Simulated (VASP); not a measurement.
Calculation: PBEsol GGA with spin-orbit coupling, VASP's PBE PAW potentials (set 64) (plane waves; VASP 6.6.1).

VASP ran on this input.

### INCAR
```
ALGO = Normal
EDIFF = 1E-6
ENCUT = 400
GGA = PS
GGA_COMPAT = F
ISMEAR = 0
LASPH = T
LCHARG = F
LMAXMIX = 6
LREAL = F
LSORBIT = T
LWAVE = F
MAGMOM = 0 0 0 0 0 0
NELM = 100
PREC = Accurate
SIGMA = 0.05
SYSTEM = LuHg
```

### POSCAR
```
LuHg
1
    3.5850366455     0.0000000000     0.0000000000
   -0.0000000000     3.5850366455    -0.0000000000
   -0.0000000000    -0.0000000000     3.5850366455
Hg Lu
1 1
Direct
  0.0000000000   0.0000000000   0.0000000000
  0.5000000000   0.5000000000   0.5000000000
```

**KPOINTS_OPT**
```
k-points along high-symmetry lines
8
Line-mode
Reciprocal
  0.000000   0.000000   0.000000 ! GAMMA
  0.000000   0.500000   0.000000 ! X

  0.000000   0.500000   0.000000 ! X
  0.500000   0.500000   0.000000 ! M

  0.500000   0.500000   0.000000 ! M
  0.000000   0.000000   0.000000 ! GAMMA

  0.000000   0.000000   0.000000 ! GAMMA
  0.500000   0.500000   0.500000 ! R

  0.500000   0.500000   0.500000 ! R
  0.000000   0.500000   0.000000 ! X

  0.500000   0.500000   0.500000 ! R
  0.500000   0.500000   0.000000 ! M
```

**KPOINTS**
```
Regular mesh
0
G
  9 9 9
0 0 0
```

POTCAR, in this order: Hg Lu_3 (PBE.64 set). Program: vasp_ncl.

Output of the run:

### OUTCAR
```
 ion  position               nearest neighbor table
   1  0.000  0.000  0.000-   2 3.10   2 3.10   2 3.10   2 3.10   2 3.10   2 3.10   2 3.10   2 3.10
  LATTYP: Found a simple cubic cell.
 ALAT       =     3.5850366455
 Subroutine PRICEL returns:
 Original cell was already a primitive cell.
 Subroutine GETGRP returns: Found 48 space group operations
The static configuration has the point symmetry O_h .
The dynamic configuration has the point symmetry O_h .
The overall configuration has the point symmetry O_h .
 Subroutine INISYM returns: Found 48 space group operations
 Subroutine IBZKPT returns following result:
 Found     35 irreducible k-points:

 Following reciprocal coordinates:
            Coordinates               Weight
  0.000000  0.000000  0.000000      1.000000
  0.111111  0.000000  0.000000      6.000000
  0.222222  0.000000  0.000000      6.000000
  0.333333  0.000000  0.000000      6.000000
  0.444444  0.000000  0.000000      6.000000
  0.111111  0.111111  0.000000     12.000000
  0.222222  0.111111  0.000000     24.000000
  0.333333  0.111111  0.000000     24.000000
  0.444444  0.111111  0.000000     24.000000
  0.222222  0.222222  0.000000     12.000000
  0.333333  0.222222  0.000000     24.000000
  0.444444  0.222222  0.000000     24.000000
  0.333333  0.333333  0.000000     12.000000
  0.444444  0.333333  0.000000     24.000000
  0.444444  0.444444  0.000000     12.000000
  0.111111  0.111111  0.111111      8.000000
  0.222222  0.111111  0.111111     24.000000
  0.333333  0.111111  0.111111     24.000000
  0.444444  0.111111  0.111111     24.000000
  0.222222  0.222222  0.111111     24.000000
  0.333333  0.222222  0.111111     48.000000
  0.444444  0.222222  0.111111     48.000000
  0.333333  0.333333  0.111111     24.000000
  0.444444  0.333333  0.111111     48.000000
...
```

**OSZICAR**
```
       N       E                     dE             d eps       ncg     rms          rms(c)
DAV:   1     0.120423278136E+03    0.12042E+03   -0.85590E+03  3696   0.143E+03
DAV:   2    -0.446381898845E+00   -0.12087E+03   -0.11659E+03  3640   0.683E+02
DAV:   3    -0.751384182230E+01   -0.70675E+01   -0.68081E+01  3720   0.172E+02
DAV:   4    -0.766714335442E+01   -0.15330E+00   -0.15027E+00  3376   0.155E+01
DAV:   5    -0.766950762045E+01   -0.23643E-02   -0.23419E-02  3208   0.141E+00    0.246E+01
DAV:   6    -0.730752151069E+01    0.36199E+00   -0.12504E+00  3100   0.132E+01    0.142E+01
DAV:   7    -0.728382910682E+01    0.23692E-01   -0.11813E-01  3336   0.462E+00    0.580E+00
DAV:   8    -0.728183066363E+01    0.19984E-02   -0.10295E-02  3532   0.162E+00    0.155E+00
DAV:   9    -0.728192676530E+01   -0.96102E-04   -0.49002E-04  3456   0.351E-01    0.143E-01
DAV:  10    -0.728188045320E+01    0.46312E-04   -0.46265E-04  3220   0.354E-01    0.806E-02
DAV:  11    -0.728188177913E+01   -0.13259E-05   -0.74803E-05  3112   0.134E-01    0.325E-02
DAV:  12    -0.728188004989E+01    0.17292E-05   -0.27993E-06  2272   0.266E-02    0.104E-02
DAV:  13    -0.728188028409E+01   -0.23419E-06   -0.72793E-06  2632   0.340E-02
   1 F= -.72818803E+01 E0= -.72812520E+01  d E =-.125666E-02  mag=     0.0000    -0.0000    -0.0000
       N       E                     dE             ncg
       N       E                     dE             ncg
```

OUTCAR:
```
------------------------ aborting loop because EDIFF is reached ----------------------------------------
  FORCE on cell =-STRESS in cart. coord.  units (eV):
  Direction    XX          YY          ZZ          XY          YZ          ZX
  --------------------------------------------------------------------------------------
  Total       -0.1788711     -0.1788711     -0.1788711     -0.0000000     -0.0000000      0.0000000
  in kB       -6.2197088     -6.2197088     -6.2197088     -0.0000000     -0.0000000      0.0000000
  external PRESSURE =      -6.2197088 kB  Pullay stress =       0.0000000 kB
  volume of cell :       46.08
      direct lattice vectors                 reciprocal lattice vectors
     3.585036645  0.000000000  0.000000000     0.278937177  0.000000000  0.000000000
     0.000000000  3.585036645  0.000000000     0.000000000  0.278937177  0.000000000
     0.000000000  0.000000000  3.585036645     0.000000000  0.000000000  0.278937177
 POSITION                                       TOTAL-FORCE (eV/Angst)
 -----------------------------------------------------------------------------------
      0.00000      0.00000      0.00000         0.000000      0.000000      0.000000
      1.79252      1.79252      1.79252         0.000000      0.000000      0.000000
 -----------------------------------------------------------------------------------
    total drift:                                0.000000     -0.000000     -0.000000
  FREE ENERGIE OF THE ION-ELECTRON SYSTEM (eV)
  ---------------------------------------------------
  free  energy   TOTEN  =        -7.2818802841 eV

  energy  without entropy=       -7.2806236200  energy(sigma->0) =       -7.28125195

 Ion:    1  E_soc:     -0.7247614

 Ion:    2  E_soc:     -0.6522600
```
(Selected blocks of OUTCAR.)

File OUTCAR:
```
 val. band max:        3.9328177373   @ k =   0.2222   0.2222   0.1111

 cond. band min:       4.0303100593   @ k =   0.3333   0.2222   0.0000


 Fermi energy:         3.9621452392

 k-point     1 :       0.0000    0.0000    0.0000
  band No.  band energies     occupation
      1     -27.5644      1.00000
      2     -27.5644      1.00000
      3     -21.4165      1.00000
      4     -21.4165      1.00000
      5     -21.4165      1.00000
      6     -21.4165      1.00000
      7      -4.9870      1.00000
      8      -4.9870      1.00000
      9      -4.8129      1.00000
     10      -4.8129      1.00000
     11      -4.8129      1.00000
     12      -4.8129      1.00000
     13      -3.1157      1.00000
     14      -3.1157      1.00000
     15      -3.1157      1.00000
     16      -3.1157      1.00000
     17      -2.6823      1.00000
     18      -2.6823      1.00000
     19       4.4223      0.00000
     20       4.4223      0.00000
     21       4.4223      0.00000
     22       4.4223      0.00000
     23       7.3657      0.00000
     24       7.3657      0.00000
     25       8.3482      0.00000
     26       8.3486      0.00000
     27       8.3520      0.00000
     28       8.3763      0.00000

 k-point     2 :       0.1111    0.0000    0.0000
  band No.  band energies     occupation
      1     -27.5685      1.00000
      2     -27.5685      1.00000
      3     -21.4367      1.00000
      4     -21.4367      1.00000
      5     -21.4145      1.00000
      6     -21.4145      1.00000
      7      -4.8150      1.00000
      8      -4.8150      1.00000
      9      -4.8023      1.00000
     10      -4.8023      1.00000
     11      -4.7567      1.00000
     12      -4.7567      1.00000
     13      -3.1027      1.00000
     14      -3.1027      1.00000
     15      -3.0954      1.00000
     16      -3.0954      1.00000
     17      -2.6906      1.00000
     18      -2.6906      1.00000
     19       4.2664      0.00000
     20       4.2664      0.00000
...
```

The structure comes from a measured LuHg entry (Pm-3m) of the Crystallography Open Database, whose conditions weren't checked. It was relaxed first. The Lu_3 potential keeps lutetium's filled 4f shell in the core, so the 4f bands are missing from the levels above. LuHg is a metal in this run: the printed valence band maximum and conduction band minimum are only mesh levels on either side of the Fermi energy, not the edges of a gap.
